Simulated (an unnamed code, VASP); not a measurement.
# MoSe2 (2H MoSe2 monolayer) in two plane-wave programs, part 2 of 2

One calculation is typed for both programs; each brings its own data sets. How far apart do they land? Of the first pair: The structure shown is the end of the unnamed-code relaxation below.

VASP 6.6.1 and the unnamed code.

So far. Step 4 (Comparison): The largest component of a force difference here is 37 meV/Å. A gap on the mesh is an upper bound, since the band edges may lie between its points. Where the cell holds vacuum, a pressure given here is an average over it and none of the material.

## (6) VASP: single point, PBE, start cell, pair 2

Level of this step: PBE, no spin polarisation; plane waves and PAW (Mo_sv, Se) (VASP).

The same cell, functional, mesh and smearing now go to VASP, with its own data sets.

The input, INCAR:

```
SYSTEM = MoSe2
PREC = Accurate
ENCUT = 400
EDIFF = 1E-06
NELM = 120
ISMEAR = -1
SIGMA = 0.05
LREAL = .FALSE.
ALGO = Normal
GGA = PE
NBANDS = 19
LASPH = .TRUE.
LORBIT = 11
LWAVE = .FALSE.
LCHARG = .FALSE.
ISIF = 2
GGA_COMPAT = .FALSE.
EFERMI = MIDGAP
```

The input, POSCAR:

```
MoSe2
1.0
    3.4907600000      0.0000000000      0.0000000000
   -1.7453800000      3.0230870000      0.0000000000
    0.0000000000      0.0000000000     16.5500000000
Mo Se
1 2
Direct
    0.0000000000      0.0000000000      0.5000000000
    0.3333332782      0.6666665564      0.6072145015
    0.3333332782      0.6666665564      0.3927854985
```

The input, KPOINTS:

```
Automatic mesh
0
Gamma
6 6 1
0 0 0
```

PAW data sets: Mo_sv and Se (PBE family, release 64).

Command:

```sh
$ mpirun -np 1 vasp_std
```

Numbers of over 12 decimals in the logs are rounded to 6 here.

Log:

```text
[... set-up lines as in an earlier step ...]
 entering main loop
       N       E                     dE             d eps       ncg     rms          rms(c)
DAV:   1     0.113882983860E+03    0.11388E+03   -0.12119E+04   362   0.883E+02
DAV:   2    -0.140877355365E+02   -0.12797E+03   -0.12514E+03   384   0.204E+02
DAV:   3    -0.207752158541E+02   -0.66875E+01   -0.66401E+01   312   0.429E+01
DAV:   4    -0.208822495262E+02   -0.10703E+00   -0.10686E+00   355   0.560E+00
[...]
DAV:  19    -0.194622393678E+02   -0.31776E-05   -0.12700E-07   213   0.125E-03    0.464E-04
DAV:  20    -0.194622404966E+02   -0.11289E-05   -0.41155E-08   185   0.619E-04    0.195E-04
DAV:  21    -0.194622405716E+02   -0.75010E-07   -0.40286E-09   181   0.224E-04
   1 F= -.19462241E+02 E0= -.19462240E+02  d E =-.133536E-05
```

Hardware: 1 MPI rank of Intel Xeon 6975P-C (Granite Rapids), shared host.

From OUTCAR (step 6):

```text
  Total       -5.6861300     -5.6861306     -7.1306579      0.0000000      0.0000000      0.0000000
  in kB      -52.1625405    -52.1625460    -65.4141272      0.0000000      0.0000000      0.0000000
  external PRESSURE =     -56.5797379 kB  Pullay stress =       0.0000000 kB

 POSITION                                       TOTAL-FORCE (eV/Angst)
 -----------------------------------------------------------------------------------
      0.00000      0.00000      8.27500        -0.000000     -0.000000      0.000000
      0.00000      2.01539     10.04940         0.000000      0.000000     -1.977402
      0.00000      2.01539      6.50060         0.000000      0.000000      1.977402
 -----------------------------------------------------------------------------------
    total drift:                                0.000000      0.000231      0.000000

  FREE ENERGIE OF THE ION-ELECTRON SYSTEM (eV)
  ---------------------------------------------------
  free  energy   TOTEN  =       -19.4622405716 eV

  energy  without entropy=      -19.4622392363  energy(sigma->0) =      -19.46223990

[... 3 further parts left out ...]
[key lines of the parts left out:]
E-fermi :  -0.7748
```

## (7) Comparison

What differs besides the data sets and the points named for the pairs above, as far as they apply: the data sets hold 46 valence electrons in the unnamed code (on its PAW soft_1 files) and 26 in VASP; the cutoff is 420 eV in the unnamed code and 400 eV in VASP. Total energies have different zeros and are not compared.

Forces (eV/Å; atoms numbered as in POSCAR):

| atom | unnamed code x, y, z | VASP x, y, z |
| --- | --- | --- |
| Mo1 | 0.000, 0.000, 0.000 | 0.000, 0.000, 0.000 |
| Se2 | 0.000, 0.000, -1.998 | 0.000, 0.000, -1.977 |
| Se3 | 0.000, 0.000, 1.998 | 0.000, 0.000, 1.977 |

The forces differ by 9.9 meV/Å r.m.s., which is 1.1 % of the r.m.s. force of 0.932 eV/Å (both taken over all components). Where the cell holds vacuum, a pressure given here is an average over it and none of the material.

## (8) the unnamed code: relaxation, PBE

This run makes the geometry at which the two programs are then compared.

The structure compared here is the end of the unnamed-code relaxation.

This is the run of step 5 again, met here at its other cell.

## (9) VASP: single point, PBE, cell relaxed in part, pair 3

The same cell, functional, mesh and smearing now go to VASP, with its own data sets.

Edit INCAR of step 6 so:

```diff
@@ -2,3 +2,3 @@
 PREC = Accurate
-ENCUT = 400
+ENCUT = 500
 EDIFF = 1E-06
```

The input, POSCAR:

```
MoSe2
1.0
    3.3193762699      0.0000000000      0.0000000000
   -1.6596881349      2.8746641744      0.0000000000
    0.0000000000      0.0000000000     16.5500000000
Mo Se
1 2
Direct
    0.0000000000      0.0000000000      0.5000000000
    0.3333333333      0.6666666667      0.6008222142
    0.3333333333      0.6666666667      0.3991777858
```

KPOINTS is that of step 6.

Command:

```sh
$ mpirun -np 1 vasp_std
```

Log:

```text
[... set-up lines as in an earlier step ...]
 entering main loop
       N       E                     dE             d eps       ncg     rms          rms(c)
DAV:   1     0.144048048948E+03    0.14405E+03   -0.13874E+04   362   0.109E+03
DAV:   2    -0.113033921821E+02   -0.15535E+03   -0.15227E+03   354   0.231E+02
DAV:   3    -0.208990225281E+02   -0.95956E+01   -0.95214E+01   331   0.517E+01
DAV:   4    -0.210317179472E+02   -0.13270E+00   -0.13244E+00   339   0.640E+00
[...]
DAV:  18    -0.199873688238E+02   -0.13782E-04   -0.53353E-07   249   0.209E-03    0.185E-03
DAV:  19    -0.199873761065E+02   -0.72827E-05   -0.51202E-07   233   0.285E-03    0.535E-04
DAV:  20    -0.199873767317E+02   -0.62525E-06   -0.21264E-08   200   0.645E-04
   1 F= -.19987377E+02 E0= -.19987377E+02  d E =-.932526E-07
```

Hardware: 1 MPI rank of Intel Xeon 6975P-C (Granite Rapids), shared host.

Parts of OUTCAR (step 9):

```text
  Total        0.0974984      0.0974984      0.1456849      0.0000000     -0.0000000      0.0000000
  in kB        0.9891595      0.9891595      1.4780312      0.0000000     -0.0000000      0.0000000
  external PRESSURE =       1.1521167 kB  Pullay stress =       0.0000000 kB

 POSITION                                       TOTAL-FORCE (eV/Angst)
 -----------------------------------------------------------------------------------
      0.00000      0.00000      8.27500        -0.000000      0.000000      0.000000
     -0.00000      1.91644      9.94361         0.000000     -0.000000      0.045312
     -0.00000      1.91644      6.60639        -0.000000     -0.000000     -0.045312
 -----------------------------------------------------------------------------------
    total drift:                                0.000000     -0.000000     -0.000000

  FREE ENERGIE OF THE ION-ELECTRON SYSTEM (eV)
  ---------------------------------------------------
  free  energy   TOTEN  =       -19.9873767317 eV

  energy  without entropy=      -19.9873766385  energy(sigma->0) =      -19.98737669

[... 2 parts as in an earlier step ...]

[... 1 further part left out ...]
[key lines of the parts left out:]
E-fermi :  -0.2362
```

## (10) Comparison

What differs besides the data sets and the points named for the pairs above, as far as they apply: the data sets hold 46 valence electrons in the unnamed code (on its PAW soft_1 files) and 26 in VASP. Total energies have different zeros and are not compared.

The two programs side by side:

| quantity | unnamed code | VASP | difference |
| --- | --- | --- | --- |
| pressure (GPa) | 0.02 | 0.12 | -0.10 |
| gap on the k mesh (eV) | 1.448 | 1.448 | 0.000 |

Forces (eV/Å; atoms numbered as in POSCAR):

| atom | unnamed code x, y, z | VASP x, y, z |
| --- | --- | --- |
| Mo1 | 0.000, 0.000, 0.000 | 0.000, 0.000, 0.000 |
| Se2 | 0.000, 0.000, 0.009 | 0.000, 0.000, 0.045 |
| Se3 | 0.000, 0.000, -0.009 | 0.000, 0.000, -0.045 |

The forces differ by 17 meV/Å r.m.s., where the r.m.s. force is 0.004 eV/Å in the unnamed code and 0.021 eV/Å in VASP: the atoms lie near their places of rest in the unnamed code, so a percentage would say little (all taken over all components). A gap on the mesh is an upper bound, since the band edges may lie between its points. Where the cell holds vacuum, a pressure given here is an average over it and none of the material.

## (11) Outcome

```
r.m.s. force difference (single point, PBE, cell relaxed in part, pair 1) : 17 meV/Å
r.m.s. force difference (single point, PBE, start cell, pair 2)           : 1.1 % of the r.m.s. force
r.m.s. force difference (single point, PBE, cell relaxed in part, pair 3) : 17 meV/Å
```

The r.m.s. force difference is 17 meV/Å (single point, PBE, cell relaxed in part, pair 3), beyond the 12 meV/Å picked in this series as the mark of a large difference. The data sets hold unlike numbers of valence electrons (46 in the unnamed code and 26 in VASP), so part of the differences may come from the potentials. What causes the difference of the single point, PBE, cell relaxed in part, pair 1 pair stays open here. What causes the difference of the single point, PBE, cell relaxed in part, pair 3 pair stays open here. Pairs 1 and 3 hold one cell, so they aren't independent. How closely two codes agree says nothing of how well the functional describes the real material.

[Lines on the potential files, build, host, timing and source positions are cut from VASP's logs without a mark.]

[Logs are printed without paths, hosts, clocks, repeated set-up lines and the standing remarks that a program may print on its own settings, such as how far it seeks lower states.]

[Hosts, paths, dates, database ids (printed as entryN), source tags and the programs' standing remarks are cut or masked in the printed files.]

[VASP runs that did not converge can be left out without a line of their own.]
